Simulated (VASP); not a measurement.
Bi (a7) is relaxed at rising pressure, each step from the one before. Symmetry mostly holds the structure type, and other phases were not tried. Real bismuth leaves the a7 structure below 5 GPa, so the rows from there on are for a hypothetical compressed a7 phase. Spin–orbit coupling is left out. The mesh follows the cell, and a change of mesh leaves a small step in the series.

Consider the following.

```yaml
crystal:
  lattice:
    - [4.24642, -2.27780, 0.02508]
    - [4.24642, 2.27780, 0.02508]
    - [3.00249, 0.00000, 3.76910]
  atoms:
    - { symbol: Bi, position: [0.23247, 0.23247, 0.23247] }
    - { symbol: Bi, position: [0.76753, 0.76753, 0.76753] }
```

The numbers are results of r2SCAN meta-GGA, VASP's PBE PAW potentials (set 64) (plane waves; VASP), not measurements. Run with 500 eV cut-off, 7×7×7 Γ-centred mesh, Gaussian smearing of 0.050 eV, potentials Bi_d.

```
P (GPa)  V (Å³/atom)  H − H(0) (eV/atom)  space group  k-mesh
-------  -----------  ------------------  -----------  ------
0              36.29               0.000         R-3m   7×7×7
5              32.40               1.065         R-3m   7×7×7
10             30.18               2.039         R-3m   7×7×7
20             27.45               3.849         R-3m   8×8×8
```

Pressures at which the relaxation failed are left out.
